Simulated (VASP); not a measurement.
# TlS: band structure with LDA

The system is TlS.

```xyz
2
Lattice="0.0000 2.9287 2.9287 2.9287 0.0000 2.9287 2.9287 2.9287 0.0000" Properties=species:S:1:pos:R:3 pbc="T T T"
Tl    0.0000    0.0000    0.0000
S     2.9287    2.9287    2.9287
```

The cell was built by a generator and needn't be a form met in nature.

| Property | Result |
| --- | --- |
| Program | VASP 6.6.1 |
| Task | band structure |
| Functional | LDA |
| Potentials or basis | VASP PAW LDA potentials, release 64 (Tl_d, S) |
| Cutoff | 520 eV |
| k mesh | 6 × 6 × 6 |
| Occupations | fermi-dirac, width 0.05 eV |
| Spin | no spin polarisation |
| Further INCAR settings | ALGO = Normal; EDIFF = 1e-06 |

| Item | Value |
| --- | --- |
| Band gap along the path | none (metal or under the smearing width) |

Levels at the corners of the path, in eV from the Fermi level:
```csv
point,band 7,band 8,band 9,band 10,band 11,band 12,band 13
Γ,-3.65,-1.70,-1.70,-1.70,7.56,7.56,7.57
X,-4.56,-4.36,-2.85,-2.85,4.98,6.74,7.55
X,-4.56,-4.36,-2.85,-2.85,4.98,6.74,7.55
W,-5.51,-3.76,-3.76,0.08,4.02,5.69,5.69
W,-5.51,-3.76,-3.76,0.08,4.02,5.69,5.69
K,-5.68,-4.12,-2.29,-1.19,4.57,5.93,6.14
K,-5.68,-4.12,-2.29,-1.19,4.57,5.93,6.14
Γ,-3.65,-1.70,-1.70,-1.70,7.56,7.56,7.58
Γ,-3.65,-1.70,-1.70,-1.70,7.56,7.56,7.57
L,-6.83,-1.16,-1.16,1.63,1.78,3.73,3.73
L,-6.83,-1.16,-1.16,1.63,1.78,3.73,3.73
U,-5.68,-4.12,-2.29,-1.19,4.57,5.93,6.14
U,-5.68,-4.12,-2.29,-1.19,4.57,5.93,6.14
W,-5.51,-3.76,-3.76,0.08,4.02,5.69,5.69
W,-5.51,-3.76,-3.76,0.08,4.02,5.69,5.69
L,-6.83,-1.16,-1.16,1.63,1.78,3.73,3.73
L,-6.83,-1.16,-1.16,1.63,1.78,3.73,3.73
K,-5.68,-4.12,-2.29,-1.19,4.57,5.93,6.14
U,-5.68,-4.12,-2.29,-1.19,4.57,5.93,6.14
X,-4.56,-4.36,-2.85,-2.85,4.98,6.74,7.55
```

It took 36 s on 1 thread of Intel(R) Xeon(R) Platinum 8488C (Sapphire Rapids), with other jobs on the host, peak memory 0.22 GiB.

Caveat: the log is that of the step along the path at fixed density, whose energy, stress, charges and moments have no meaning; spin-orbit coupling is left out, which moves the levels of the heavy elements.
